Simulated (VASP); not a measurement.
Input:

```
Tl
1.0
    1.83193    -3.17300     0.00000
    1.83193     3.17300     0.00000
    0.00000     0.00000     5.82624
Tl
2
Direct
  0.33333   0.66667   0.25000
  0.66667   0.33333   0.75000
```

All values below come from revPBE GGA, VASP's PBE PAW potentials (set 64) (plane waves; VASP). Numerical set-up: 520 eV cut-off, 12×12×7 Γ-centred mesh, first-order Methfessel-Paxton smearing of 0.10 eV, potentials Tl_d.

Q: The ions and cell shape at fixed volume are relaxed. What does this cell relax into?

A: 
```
Tl
1.0
    1.86504    -3.23034     0.00000
    1.86504     3.23034     0.00000
    0.00000     0.00000     5.62122
Tl
2
Direct
  0.33333   0.66667   0.25000
  0.66667   0.33333   0.75000
```
Space group P6_3/mmc (194), at a tolerance of 0.03 Å.

Q: How much energy does the relaxation gain?

A: The energy (σ→0) changes by -5.6 meV/atom, in 3 ionic steps.

The compound is Tl in the hcp structure. This cell is one point of a volume scan, at 1.03 of the reference volume. Symmetry was kept, so distortions that lower it aren't found.
